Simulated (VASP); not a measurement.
## A VASP 6.6.1 single-point calculation on CsI

INCAR

```
PREC = Accurate
NSW = 0
EDIFF = 1E-7
GGA = PE
LASPH = .TRUE.
LWAVE = .FALSE.
IBRION = -1
LCHARG = .FALSE.
ENCUT = 520
NBANDS = 15
SIGMA = 0.1
ISIF = 2
ALGO = All
LREAL = .FALSE.
NELM = 120
ISMEAR = 0
```

KPOINTS

```
KPOINTS created by Atomic Simulation Environment
0
Gamma
4 4 4
0 0 0
```

POSCAR

```
Cs I
 1.0000000000000000
     4.6348000000000003    0.1063000000000000   -0.0251000000000000
     0.1063000000000000    4.7965999999999998   -0.0759000000000000
    -0.0251000000000000   -0.0759000000000000    4.7435000000000000
 Cs  I
   1   1
Cartesian
  0.1212044500000000  4.6969922700000000  4.5278759300000004
  2.2931763800000002  2.6045267699999997  2.5130057500000000
```

The recommended PBE PAW datasets give the neutral cell 16 valence electrons.

Command

```
mpirun -np 1 vasp_std
```

Question: How does this run end, and what does it give?

Answer: It converged. Results: gap between bands v and c on the k mesh 3.57 eV; least direct gap on the k mesh 3.62 eV; pressure 0.2 GPa; largest force 0.30 eV/Å. Band v is the last that the valence electrons fill when counted band by band, and c is the next.

OSZICAR

```
N       E                     dE             d eps       ncg     rms           ort
DAV:   1     0.891759386117E+02    0.89176E+02   -0.70883E+03   540   0.927E+02
DAV:   2     0.263383843209E+01   -0.86542E+02   -0.79716E+02   540   0.139E+02
DAV:   3    -0.542836419027E+01   -0.80622E+01   -0.80302E+01   540   0.476E+01
DAV:   4    -0.554605767349E+01   -0.11769E+00   -0.11768E+00   540   0.704E+00
DAV:   5    -0.554736189632E+01   -0.13042E-02   -0.13042E-02   540   0.737E-01
SDA:   6    -0.518038093184E+01    0.36698E+00   -0.13042E-02   540   0.672E+00   0.000E+00
CGA:   7    -0.535248367779E+01   -0.17210E+00   -0.17247E+00   540   0.568E-01  -0.392E-02
CGA:   8    -0.537303782366E+01   -0.20554E-01   -0.20570E-01   540   0.161E-01  -0.111E-03
CGA:   9    -0.537811181396E+01   -0.50740E-02   -0.50764E-02   540   0.333E-02  -0.254E-04
CGA:  10    -0.537908545147E+01   -0.97364E-03   -0.97409E-03   540   0.450E-03  -0.735E-05
CGA:  11    -0.537922868406E+01   -0.14323E-03   -0.14282E-03   540   0.689E-04   0.519E-05
CGA:  12    -0.537925037828E+01   -0.21694E-04   -0.21560E-04   540   0.104E-04   0.208E-05
CGA:  13    -0.537925440031E+01   -0.40220E-05   -0.39033E-05   540   0.245E-05   0.105E-05
SDA:  14    -0.537925532146E+01   -0.92115E-06   -0.87808E-06   540   0.665E-06   0.682E-06
SDA:  15    -0.537925554604E+01   -0.22458E-06   -0.21212E-06   540   0.228E-06   0.251E-06
SDA:  16    -0.537925561193E+01   -0.65891E-07   -0.64483E-07   540   0.128E-06   0.155E-06
   1 F= -.53792556E+01 E0= -.53792556E+01  d E =-.247324E-11
```

Standard output (part)

```
POSCAR found type information on POSCAR CsI
 POSCAR found :  2 types and       2 ions
 LDA part: xc-table for (Slater+PW92), standard interpolation
 POSCAR, INCAR and KPOINTS ok, starting setup
 WAVECAR not read
 entering main loop
 gam= 0.000 g(H,U,f)=  0.461E+00 0.211E+00 0.290E-12 ort(H,U,f) = 0.000E+00 0.000E+00 0.000E+00
 gam= 0.000 trial= 0.400  step=  0.5134 mean=  0.4000
 gam= 0.085 g(H,U,f)=  0.376E-01 0.193E-01 0.136E-13 ort(H,U,f) =-0.699E-01 0.660E-01 0.423E-13
 gam= 0.085 trial= 0.411  step=  0.7279 mean=  0.4113
 gam= 0.283 g(H,U,f)=  0.133E-01 0.285E-02 0.915E-14 ort(H,U,f) =-0.952E-02 0.941E-02 0.310E-13
 gam= 0.283 trial= 0.443  step=  0.6314 mean=  0.4430
 gam= 0.207 g(H,U,f)=  0.312E-02 0.213E-03 0.481E-14 ort(H,U,f) =-0.151E-02 0.148E-02 0.293E-13
 gam= 0.207 trial= 0.462  step=  0.5860 mean=  0.4618
 gam= 0.135 g(H,U,f)=  0.441E-03 0.983E-05 0.121E-18 ort(H,U,f) =-0.923E-04 0.849E-04 0.107E-17
 gam= 0.135 trial= 0.474  step=  0.6355 mean=  0.4743
 gam= 0.153 g(H,U,f)=  0.668E-04 0.205E-05 0.555E-19 ort(H,U,f) = 0.278E-05 0.241E-05 0.161E-18
 gam= 0.153 trial= 0.490  step=  0.6191 mean=  0.4904
 gam= 0.151 g(H,U,f)=  0.966E-05 0.719E-06 0.263E-19 ort(H,U,f) = 0.930E-06 0.115E-05 0.555E-19
 gam= 0.151 trial= 0.503  step=  0.7303 mean=  0.5032
 gam= 0.236 g(H,U,f)=  0.228E-05 0.164E-06 0.470E-20 ort(H,U,f) = 0.628E-06 0.418E-06 0.150E-19
 gam= 0.236 trial= 0.526  step=  0.6522 mean=  0.5260
...
```

On sound settings PBE gives a gap of 3.57 eV on its mesh and a pressure of 0.2 GPa for the intended cell.

Time and hardware: the VASP run behind this (2 atoms in its input) took 33 s (wall time) on one MPI rank of Intel Xeon Platinum 8488C. The host was shared, so the time is rough.
